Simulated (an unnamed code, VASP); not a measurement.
# B2O3 (glassy B2O3): VASP beside the unnamed code, part 2 of 2

Aim: how closely do two programs agree when they are given the same cell, functional and k mesh? Of the first pair: The structure shown is the start of the unnamed-code relaxation below; VASP solves that cell, so the two are compared at the walk's first step.

VASP 6.6.1 and the unnamed code.

So far. Step 3 (VASP: single point, r2SCAN, start cell, pair 1): The run ends at a pressure of -13.85 GPa, with forces up to 4.5 eV/Å.

### Step 4. Side by side

Known differences besides the potentials themselves: VASP keeps PBE cores, the unnamed code makes them for the functional; fixed occupations in the unnamed code, narrow Gaussian smearing in VASP; the cutoff is 500 eV in the unnamed code and 580 eV in VASP (PREC = Accurate, projectors in real space). Total energies have different zeros and are not compared.

Forces on 8 of the 130 atoms, those with the largest forces and the largest differences (eV/Å; atoms numbered as in POSCAR):

| atom | unnamed code x, y, z | VASP x, y, z |
| --- | --- | --- |
| B3 | 2.621, -0.053, 0.357 | 2.547, -0.011, 0.365 |
| B9 | 0.282, -3.545, 1.229 | 0.315, -3.468, 1.194 |
| B11 | 1.362, -2.254, 0.311 | 1.343, -2.184, 0.309 |
| B13 | -1.511, 1.008, 0.399 | -1.492, 0.921, 0.364 |
| B21 | 3.595, -2.285, -1.626 | 3.538, -2.215, -1.595 |
| B41 | -1.474, 2.269, 0.254 | -1.406, 2.241, 0.279 |
| B44 | -1.376, 1.930, 1.649 | -1.387, 1.867, 1.597 |
| B50 | 1.033, 0.146, 2.592 | 1.022, 0.153, 2.556 |

The forces differ by 24 meV/Å r.m.s., which is 2.8 % of the r.m.s. force of 0.859 eV/Å (both taken over all components).

### Step 5. The unnamed code: relaxation, r2SCAN

This run makes the geometry at which the two programs are then compared. The cell compared in this pair holds 1419.05 Å³, against 1495.13 Å³ for the pair before.

The structure compared here is the end of the unnamed-code relaxation.

This is the run of step 2 again, met here at its other cell.

### Step 6. VASP: single point, r2SCAN, relaxed cell, pair 2

The same cell, functional and mesh now go to VASP, with its own data sets.

File INCAR:

```
SYSTEM = B2O3
PREC = Accurate
ENCUT = 660
EDIFF = 1E-06
NELM = 120
ISMEAR = 0
SIGMA = 0.01
LREAL = Auto
ALGO = Normal
METAGGA = R2SCAN
LASPH = .TRUE.
NBANDS = 403
LORBIT = 11
LWAVE = .FALSE.
LCHARG = .FALSE.
ISIF = 2
GGA_COMPAT = .FALSE.
EFERMI = MIDGAP
LMIXTAU = .TRUE.
```

File POSCAR:

```
B2O3
1.0
   12.0903220000      0.2916750000     -0.1153050000
    0.2916750000     10.7093130000     -0.0973930000
   -0.1153050000     -0.0973930000     10.9688290000
B O
52 78
Direct
    0.5206700000      0.6930600000      0.9896000000
    0.4115100000      0.2573000000      0.6232200000
    0.2798700000      0.5287300000      0.5538000000
    0.7634400000      0.2425400000      0.8703100000
    0.1273700000      0.1930900000      0.2393100000
    0.8770300000      0.7251700000      0.9519800000
    0.8828100000      0.6686600000      0.4088400000
    0.7359900000      0.3109100000      0.3602500000
    0.5283700000      0.9492000000      0.8564100000
    0.3080000000      0.7437000000      0.6164900000
    0.8420700000      0.4557500000      0.8324900000
    0.3940800000      0.3850300000      0.2486100000
    0.0323800000      0.4162500000      0.1999300000
    0.6969500000      0.4363800000      0.1589100000
    0.8205600000      0.0812000000      0.3442800000
    0.5785000000      0.0726200000      0.2355000000
    0.0235900000      0.3513700000      0.9037600000
    0.3942300000      0.0571100000      0.9925900000
    0.0738400000      0.9642100000      0.7583500000
    0.1828900000      0.8191600000      0.3263400000
    0.0115200000      0.1132900000      0.9352600000
    0.8893000000      0.9132500000      0.2027900000
    0.5702800000      0.8385600000      0.1650800000
    0.2091900000      0.3299100000      0.6247500000
    0.4942000000      0.1163300000      0.4460000000
    0.6959700000      0.1063500000      0.0475700000
    0.1332000000      0.0302400000      0.3994700000
    0.0511400000      0.9439900000      0.0760300000
    0.3820600000      0.7595900000      0.3480400000
    0.2639800000      0.6633400000      0.9742500000
[... 94 atom lines left out ...]
    0.1069500000      0.2832300000      0.6399600000
    0.8018200000      0.5701600000      0.7884300000
    0.9757800000      0.8749100000      0.1307700000
    0.9836400000      0.2367200000      0.9208500000
    0.1691700000      0.0103800000      0.7193700000
    0.7830400000      0.8908000000      0.6152100000
```

File KPOINTS:

```
Automatic mesh
0
Gamma
1 1 1
0 0 0
```

PAW data sets: B and O (PBE family, release 64).

The run is started by

```bash
$ export OMP_NUM_THREADS=3
$ mpirun -np 1 vasp_gam
```

Numbers of over 12 decimals in the logs are rounded to 6 here.

Log:

```text
[banner, memory and clock lines left out]
running    1 mpi-ranks, on    1 nodes
[...]
Offloading initialized ...    1 GPUs detected
[...]
[... a notice as in an earlier step ...]

 LDA part: xc-table for (None), standard interpolation
 POSCAR, INCAR and KPOINTS ok, starting setup
[...]
entering main loop
       N       E                     dE             d eps       ncg     rms          rms(c)
DAV:   1     0.641313089859E+04    0.64131E+04   -0.44134E+05   806   0.190E+03
DAV:   2    -0.888993433929E+03   -0.73021E+04   -0.69934E+04   993   0.441E+02
DAV:   3    -0.145524503232E+04   -0.56625E+03   -0.56102E+03   924   0.127E+02
DAV:   4    -0.146579078311E+04   -0.10546E+02   -0.10505E+02   940   0.185E+01
[...]
DAV:  17    -0.117108046037E+04    0.35174E-06   -0.10187E-05   892   0.863E-03    0.514E-03
DAV:  18    -0.117108045930E+04    0.10765E-05   -0.19710E-06   636   0.642E-03    0.273E-03
DAV:  19    -0.117108045918E+04    0.11902E-06   -0.25599E-06   620   0.437E-03
   1 F= -.11710805E+04 E0= -.11710805E+04  d E =0.000000E+00
```

OUTCAR, selected parts (step 6):

```text
  FREE ENERGIE OF THE ION-ELECTRON SYSTEM (eV)
  ---------------------------------------------------
  free  energy   TOTEN  =     -1171.0804591785 eV

  energy  without entropy=    -1171.0804591785  energy(sigma->0) =    -1171.08045918
```

The run ends at a pressure of 0.08 GPa, with forces up to 0.11 eV/Å.

### Step 7. Differences

What differs besides the data sets and the points named for the pairs above, as far as they apply: the cutoff is 500 eV in the unnamed code and 660 eV in VASP (PREC = Accurate, projectors in real space). Total energies have different zeros and are not compared.

Both answers:

| quantity | unnamed code | VASP | difference |
| --- | --- | --- | --- |
| pressure (GPa) | 0.02 | 0.08 | -0.05 |
| gap on the k mesh (eV) | 6.488 | 6.489 | -0.001 |

Forces on 7 of the 130 atoms, those with the largest forces and the largest differences (eV/Å; atoms numbered as in POSCAR):

| atom | unnamed code x, y, z | VASP x, y, z |
| --- | --- | --- |
| B5 | -0.005, 0.005, -0.002 | -0.094, 0.032, -0.031 |
| B13 | -0.003, 0.004, -0.007 | 0.003, -0.100, -0.033 |
| B15 | 0.006, -0.003, -0.002 | 0.025, 0.087, -0.046 |
| B24 | 0.009, -0.001, 0.003 | -0.014, -0.082, 0.027 |
| B26 | 0.004, 0.004, -0.007 | 0.008, 0.100, 0.022 |
| B27 | -0.006, -0.003, -0.010 | -0.043, 0.080, 0.026 |
| B45 | 0.014, 0.009, 0.016 | 0.090, 0.055, -0.006 |

The forces differ by 25 meV/Å r.m.s., where the r.m.s. force is 0.006 eV/Å in the unnamed code and 0.026 eV/Å in VASP: the atoms lie near their places of rest in the unnamed code, so a percentage would say little (all taken over all components). A gap on the mesh is an upper bound, since the band edges may lie between its points.

### Step 8. Outcome

```yaml
r_m_s_force_difference_single_point_r2scan_start_cell_pair_1: 2.8 % of the r.m.s. force
r_m_s_force_difference_single_point_r2scan_relaxed_cell_pair_2: 25 meV/Å
```

The r.m.s. force difference is 25 meV/Å (single point, r2SCAN, relaxed cell, pair 2), beyond the 12 meV/Å picked in this series as the mark of a large difference. What causes the difference of the single point, r2SCAN, relaxed cell, pair 2 pair stays open here. Such differences can come from data sets, numerical settings and the points named under the comparisons, not from the functional's error against experiment.

[Lines on the potential files, build, host, timing and source positions are cut from VASP's logs without a mark.]

[Logs are printed without paths, hosts, clocks, repeated set-up lines and the standing remarks that a program may print on its own settings, such as how far it seeks lower states.]

[Hosts, paths, dates, database ids (printed as entryN), source tags and the programs' standing remarks are cut or masked in the printed files.]

[VASP runs that did not converge can be left out without a line of their own.]
